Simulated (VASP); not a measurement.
# NaZrBeSbRu2 (an interface model) in VASP: single point with revPBE

Aim: the single point of NaZrBeSbRu2 (an interface model) with revPBE.

Program: VASP 6.6.1. These are calculated values, not measurements. Logs are shortened: lines on timing, memory, paths and dates and some standing lists are left out, and cuts for length are marked.

## (1) The crystal as given

The cell holds a interface, 12 atoms: a = 4.474 Å, b = 4.471 Å, c = 13.314 Å, α = 90.13°, β = 90.20°, γ = 60.14°.

The cell was built by a generator and needn't be a form met in nature.

## (2) Single point, revPBE

File INCAR:

```
ALGO = Fast
EDIFF = 1E-7
ENCUT = 520
GGA = RE
ISIF = 2
ISMEAR = -1
LASPH = T
LCHARG = F
LREAL = F
LWAVE = F
NBANDS = 66
NELM = 100
PREC = Accurate
SIGMA = 0.1
```

File KPOINTS:

```
Automatic mesh
0
Gamma
  5 5 2
  0 0.5 0.5
```

File POSCAR:

```
NaZrBeSbRu2
1.0
   -4.4737330000     -0.0061600000      0.0079250000
   -2.2315320000      3.8747240000      0.0052520000
    0.0233920000     -0.0043970000    -13.3140280000
Sb Be Na Ru Zr
2 2 2 4 2
Direct
    0.2248500000      0.1048060000      0.9280920000
    0.5730430000      0.4293740000      0.6301260000
    0.2107850000      0.1092620000      0.6279750000
    0.5797600000      0.4260800000      0.9269590000
    0.9120650000      0.7668310000      0.4818370000
    0.9177440000      0.7514030000      0.7697050000
    0.3731970000      0.3552320000      0.0977050000
    0.8789910000      0.3570480000      0.0993660000
    0.3680060000      0.8635090000      0.1038770000
    0.5287400000      0.5361970000      0.2749580000
    0.2054970000      0.2190340000      0.3129160000
    0.8684050000      0.8519140000      0.2326450000
```

Potentials or basis: VASP PAW PBE potentials, release 64 (Sb, Be, Na_pv, Ru_pv, Zr_sv).

Run with:

```console
cat potpaw_PBE.64/Sb/POTCAR potpaw_PBE.64/Be/POTCAR potpaw_PBE.64/Na_pv/POTCAR potpaw_PBE.64/Ru_pv/POTCAR potpaw_PBE.64/Zr_sv/POTCAR > POTCAR
mpirun -np 1 vasp_std > vasp.out
```

OUTCAR:

```text
EDIFF = 1E-7
   ENCUT = 520
   GGA = RE
   ISIF = 2
   ISMEAR = -1
   LASPH = T
   LREAL = F
   NELM = 100
   PREC = Accurate

 ion  position               nearest neighbor table
   1  0.225  0.105  0.928-   4 2.50   9 2.52   4 2.62   4 2.63   8 2.67   7 2.74   6 3.28
   2  0.573  0.429  0.630-   3 2.47   3 2.64   3 2.64   6 3.15   6 3.18   6 3.22   5 3.23   5 3.24
                             5 3.28
   3  0.211  0.109  0.628-   2 2.47   2 2.64   2 2.64
   4  0.580  0.426  0.927-   1 2.50   7 2.54   8 2.59   1 2.62   1 2.63
   5  0.912  0.767  0.482-  11 3.09   2 3.23   2 3.24   2 3.28  12 3.33
   6  0.918  0.751  0.770-   2 3.15   2 3.18   2 3.22   1 3.28
   7  0.373  0.355  0.098-   8 2.21   9 2.21   9 2.26   8 2.27   4 2.54  10 2.69   1 2.74  12 2.87
                            12 2.88  11 3.10
   8  0.879  0.357  0.099-   9 2.20   7 2.21   7 2.27   9 2.28   4 2.59   1 2.67  10 2.71  12 2.82
                            12 2.89  11 3.11
   9  0.368  0.864  0.104-   8 2.20   7 2.21   7 2.26   8 2.28   1 2.52  10 2.61  12 2.79  12 2.84
                            11 3.11
  10  0.529  0.536  0.275-  11 2.53  12 2.60   9 2.61  12 2.62  11 2.67   7 2.69  11 2.70   8 2.71
                            12 2.71
  11  0.205  0.219  0.313-  10 2.53  10 2.67  12 2.68  10 2.70  12 2.79  12 2.93   5 3.09   7 3.10
                             9 3.11   8 3.11
  12  0.868  0.852  0.233-  10 2.60  10 2.62  11 2.68  10 2.71  11 2.79   9 2.79   8 2.82   9 2.84
                             7 2.87   7 2.88   8 2.89  11 2.93   5 3.33

  LATTYP: Found a triclinic cell.
 ALAT       =     4.4737442603
 B/A-ratio  =     1.0018555769
 C/A-ratio  =     2.9760416556
 COS(alpha) =     0.0011893539
 COS(beta)  =     0.0035279259
 COS(gamma) =     0.5014549049

  Lattice vectors:

 A1 = (  -4.4737330000,  -0.0061600000,   0.0079250000)
 A2 = (  -2.2422010000,  -3.8808840000,   0.0026730000)
 A3 = (  -0.0233920000,   0.0043970000,  13.3140280000)

Analysis of symmetry for initial positions (statically):
=====================================================================
 Subroutine PRICEL returns:
 Original cell was already a primitive cell.

 Routine SETGRP: Setting up the symmetry group for a
 triclinic supercell.

 Subroutine GETGRP returns: Found  1 space group operations
 (whereof  1 operations were pure point group operations)
 out of a pool of  2 trial point group operations.

The static configuration has the point symmetry C_1 .

Analysis of symmetry for dynamics (positions and initial velocities):
=====================================================================
 Subroutine PRICEL returns:
 Original cell was already a primitive cell.

 Routine SETGRP: Setting up the symmetry group for a
 triclinic supercell.

 Subroutine GETGRP returns: Found  1 space group operations
 (whereof  1 operations were pure point group operations)
 out of a pool of  2 trial point group operations.

The dynamic configuration has the point symmetry C_1 .

 Subroutine INISYM returns: Found  1 space group operations
 (whereof  1 operations are pure point group operations),
 and found     1 'primitive' translations

----------------------------------------------------------------------------------------

                                     Primitive cell

  volume of cell :     230.9740

  direct lattice vectors                    reciprocal lattice vectors
    -4.473733000 -0.006160000  0.007925000    -0.223350478 -0.128631588 -0.000349933
    -2.231532000  3.874724000  0.005252000    -0.000355232  0.257878430 -0.000085789
     0.023392000 -0.004397000-13.314028000    -0.000133087  0.000025159 -0.075108992

  length of vectors
     4.473744260  4.471381076 13.314049275     0.257743368  0.257878688  0.075109114

  position of ions in fractional coordinates (direct lattice)
     0.224850000  0.104806000  0.928092000
     0.573043000  0.429374000  0.630126000
     0.210785000  0.109262000  0.627975000
     0.579760000  0.426080000  0.926959000
     0.912065000  0.766831000  0.481837000
     0.917744000  0.751403000  0.769705000
     0.373197000  0.355232000  0.097705000
     0.878991000  0.357048000  0.099366000
     0.368006000  0.863509000  0.103877000
     0.528740000  0.536197000  0.274958000
     0.205497000  0.219034000  0.312916000
     0.868405000  0.851914000  0.232645000

  ion indices of the primitive-cell ions
   primitive index   ion index
                 1           1
                 2           2
                 3           3
                 4           4
                 5           5
                 6           6
                 7           7
                 8           8
                 9           9
                10          10
                11          11
                12          12

----------------------------------------------------------------------------------------

 KPOINTS: Automatic mesh

Automatic generation of k-mesh.
 Grid dimensions read from file:
 generate k-points for:    5    5    2

 Generating k-lattice:

  Cartesian coordinates                     Fractional coordinates (reciprocal lattice)
    -0.044670096 -0.025726318 -0.000069987     0.200000000  0.000000000 -0.000000000
    -0.000071046  0.051575686 -0.000017158    -0.000000000  0.200000000  0.000000000
    -0.000066543  0.000012580 -0.037554496     0.000000000  0.000000000  0.500000000

  Length of vectors
     0.051548674  0.051575738  0.037554557

  Shift w.r.t. Gamma in fractional coordinates (k-lattice)
     0.000000000  0.500000000  0.500000000

 Subroutine IBZKPT returns following result:
 ===========================================

 Found     25 irreducible k-points:

 Following reciprocal coordinates:
            Coordinates               Weight
 -0.000000  0.100000  0.250000      2.000000
  0.200000  0.100000  0.250000      2.000000
  0.400000  0.100000  0.250000      2.000000
 -0.400000  0.100000  0.250000      2.000000
 -0.200000  0.100000  0.250000      2.000000
 -0.000000  0.300000  0.250000      2.000000
[... 16 lines left out ...]
  0.400000 -0.100000  0.250000      2.000000
 -0.400000 -0.100000  0.250000      2.000000
   k-points           NKPTS =     25   k-points in BZ     NKDIM =     25   number of bands    NBANDS=     66
   number of dos      NEDOS =    301   number of ions     NIONS =     12
   total plane-waves  NPLWV = 129600
   dimension x,y,z NGX =    36 NGY =   36 NGZ =  100
   dimension x,y,z NGXF=    72 NGYF=   72 NGZF=  200
   ions per type =               2   2   2   4   2
   NGX,Y,Z   is equivalent  to a cutoff of  13.38, 13.38, 12.49 a.u.
   NGXF,Y,Z  is equivalent  to a cutoff of  26.76, 26.77, 24.97 a.u.
 SYSTEM =  unknown system
   PREC   = accura    normal or accurate (medium, high low for compatibility)
   ISTART =      0    job   : 0-new  1-cont  2-samecut
   ICHARG =      2    charge: 1-file 2-atom 10-const
   ISPIN  =      1    spin polarized calculation?
   LNONCOLLINEAR =      F non collinear calculations
   LSORBIT =      F    spin-orbit coupling
   LASPH  =      T    aspherical Exc in radial PAW
   ENCUT  =  520.0 eV  38.22 Ry    6.18 a.u.   8.32  8.31 24.76*2*pi/ulx,y,z
   NELM   =    100;   NELMIN=  2; NELMDL= -5     # of ELM steps
   EDIFF  = 0.1E-06   stopping-criterion for ELM
   LREAL  =      F    real-space projection
   EDIFFG = 0.1E-05   stopping-criterion for IOM
   NSW    =      0    number of steps for IOM
   IBRION =     -1    ionic relax: 0-MD 1-quasi-New 2-CG
   NFREE  =      0    steps in history (QN), initial steepest desc. (CG)
   ISIF   =      2    stress and relaxation
   ISYM   =      2    0-nonsym 1-usesym 2-fastsym
   POTIM  = 0.5000    time-step for ionic-motion
   TEBEG  =    0.0;   TEEND  =   0.0 temperature during run
   PSTRESS=    0.0 pullay stress
   NELECT =     108.0000    total number of electrons
   NUPDOWN=      -1.0000    fix difference up-down
   EMIN   =  10.00;   EMAX   =-10.00  energy-range for DOS
   EFERMI =   0.00;   METHOD = LEGACY
   ISMEAR =    -1;   SIGMA  =   0.10  broadening in eV -4-tet -1-fermi 0-gaus
   EFERMI_NEDOS =   21; number of points for ismear=-14 and -15
   IALGO  =     68    algorithm
   IMIX   =      4    mixing-type and parameters
     AMIX     =   0.40;   BMIX     =  1.00
     AMIX_MAG =   1.60;   BMIX_MAG =  1.00
  volume/ion in A,a.u.               =      19.25       129.89
  Fermi-wavevector in a.u.,A,eV,Ry     =   1.270657  2.401194 21.967551  1.614569
  Thomas-Fermi vector in A             =   2.403633
   LORBIT       =      0    0 simple, 1 ext, 2 COOP (PROOUT), +10 PAW based schemes
   GGA     = RE    functional components
   LHFCALC =     F    Hartree Fock is set to
   AEXX    =    0.0000 exact exchange contribution
   IVDW    =     0    specifies the selected vdW correction
   LEPSILON=     F    determine dielectric tensor
   LRPA    =     F    only Hartree local field effects (RPA)
 non-spin polarized calculation
 RMM-DIIS sequential band-by-band and
  energy-cutoff  :      520.00
  volume of cell :      230.97
 maximum number of plane-waves:      6247
 NGX is ok and might be reduce to    36
   NGX = 17   NGY = 17   NGZ = 49

 number of electron     108.0000006 magnetization

 Free energy of the ion-electron system (eV)
  ---------------------------------------------------
  ext. energy  EPLUGINS =         0.00000000
  ---------------------------------------------------
  free energy    TOTEN  =       -60.33576308 eV

  energy without entropy =      -60.10274008  energy(sigma->0) =      -60.21925158

 E-fermi :   7.6870     XC(G=0): -10.2857

 val. band max:        7.6690366573   @ k =   0.4000   0.5000   0.2500
 cond. band min:       7.7046423205   @ k =  -0.4000  -0.1000   0.2500
 fundamental gap:      0.0356056632
 Fermi energy:         7.6870190110

 k-point     1 :      -0.0000    0.1000    0.2500
  band No.  band energies     occupation
      1     -41.3475      2.00000
      2     -40.8305      2.00000
      3     -38.3540      2.00000
      4     -36.6805      2.00000
      5     -36.6560      2.00000
      6     -36.0663      2.00000
[... 58 lines left out ...]
     65      10.0462      0.00000
     66      10.1263      0.00000

 k-point     2 :       0.2000    0.1000    0.2500
  band No.  band energies     occupation
      1     -41.3458      2.00000
      2     -40.8362      2.00000
      3     -38.2390      2.00000
      4     -36.6859      2.00000
      5     -36.5514      2.00000
      6     -36.0478      2.00000
[... 58 lines left out ...]
     65      10.1683      0.00000
     66      10.5215      0.00000

 k-point     3 :       0.4000    0.1000    0.2500
  band No.  band energies     occupation
      1     -41.3211      2.00000
      2     -40.8723      2.00000
      3     -37.7825      2.00000
      4     -36.6198      2.00000
      5     -36.1448      2.00000
      6     -35.9606      2.00000
[... 1438 lines left out ...]
     65       9.9997      0.00000
     66      10.1608      0.00000

 k-point    24 :      -0.4000   -0.1000    0.2500
  band No.  band energies     occupation
      1     -41.3211      2.00000
      2     -40.8723      2.00000
      3     -37.7825      2.00000
      4     -36.6198      2.00000
      5     -36.1448      2.00000
      6     -35.9606      2.00000
[... 58 lines left out ...]
     65      10.1058      0.00000
     66      10.2697      0.00000

 [... further k-points ...]

------------------------ aborting loop because EDIFF is reached ----------------------------------------

  FORCE on cell =-STRESS in cart. coord.  units (eV):
  Direction    XX          YY          ZZ          XY          YZ          ZX
  --------------------------------------------------------------------------------------
  -------------------------------------------------------------------------------------
  Total       47.2091912     48.9356790     19.5016114      0.3674060      1.8323826     -0.4998808
  in kB      327.4718582    339.4478343    135.2751179      2.5485528     12.7105278     -3.4674794
  external PRESSURE =     267.3982701 kB  Pullay stress =       0.0000000 kB

 VOLUME and BASIS-vectors are now :
 -----------------------------------------------------------------------------
  energy-cutoff  :      520.00
  volume of cell :      230.97
      direct lattice vectors                 reciprocal lattice vectors
    -4.473733000 -0.006160000  0.007925000    -0.223350478 -0.128631588 -0.000349933
    -2.231532000  3.874724000  0.005252000    -0.000355232  0.257878430 -0.000085789
     0.023392000 -0.004397000-13.314028000    -0.000133087  0.000025159 -0.075108992

 POSITION                                       TOTAL-FORCE (eV/Angst)
 -----------------------------------------------------------------------------------
     -1.21809      0.40063    -12.35431        -0.393184      0.032169      4.160671
     -3.50706      1.65741     -8.38272         0.425637      0.139351      0.114000
     -1.17213      0.41930     -8.35863        -0.530892     -0.205804      0.127296
     -3.52282      1.64330    -12.33473         0.310519      0.264277     -0.715141
     -5.78027      2.96352     -6.40394         0.052454      0.356344     -0.165532
     -5.76452      2.90244    -10.23665         0.074162      0.102138     -0.339587
     -2.46001      1.37370     -1.29602        -2.202463      1.210424      0.133901
     -4.72681      1.37761     -1.31412         2.424928      1.662033     -0.250274
     -3.57088      3.34314     -1.37557        -0.018029     -3.041510     -1.418637
     -3.55555      2.07315     -3.65379        -0.345626     -0.486802     -1.390645
     -1.40080      0.84605     -4.16339         0.759397     -1.396003     -1.835621
     -5.78064      3.29456     -3.08609        -0.556902      1.363384      1.579569
 -----------------------------------------------------------------------------------
    total drift:                                0.000304     -0.000549      0.004668

  FREE ENERGIE OF THE ION-ELECTRON SYSTEM (eV)
  ---------------------------------------------------
  free  energy   TOTEN  =       -60.3357630791 eV

  energy  without entropy=      -60.1027400754  energy(sigma->0) =      -60.21925158
```

Run time: 27 min. Hardware: 1 thread of Intel Xeon Platinum 8488C (Sapphire Rapids), shared host; peak memory 0.6 GiB.

What came out:

```yaml
Free_energy: -60.3358 eV
Pressure: 26.7 GPa
Largest_force: 4.179 eV/Å
Band_gap_on_the_k_mesh: none (metal or under the smearing width)
```

Forces on the atoms (eV/Å):
```
Sb  -0.393  0.032  4.161
Sb   0.426  0.139  0.114
Be  -0.531 -0.206  0.127
Be   0.311  0.264 -0.715
Na   0.052  0.356 -0.166
Na   0.074  0.102 -0.340
Ru  -2.202  1.210  0.134
Ru   2.425  1.662 -0.250
Ru  -0.018 -3.042 -1.419
Ru  -0.346 -0.487 -1.391
Zr   0.759 -1.396 -1.836
Zr  -0.557  1.363  1.580
```

Levels at points of the mesh, in eV from the Fermi level:
| k point | band 50 | band 51 | band 52 | band 53 | band 54 | band 55 | band 56 | band 57 | band 58 | band 59 |
| --- | --- | --- | --- | --- | --- | --- | --- | --- | --- | --- |
| (0.00, 0.10, 0.25) | -1.07 | -0.16 | 0.13 | 0.19 | 0.31 | 0.49 | 0.69 | 0.89 | 1.18 | 1.24 |

Caveat: so large a pressure means that the cell lies far from this level's equilibrium, or that cutoff or potentials fall short; the potentials were made for another functional, which shifts forces and pressure. Spin-orbit coupling is left out, which matters for the levels of Sb.
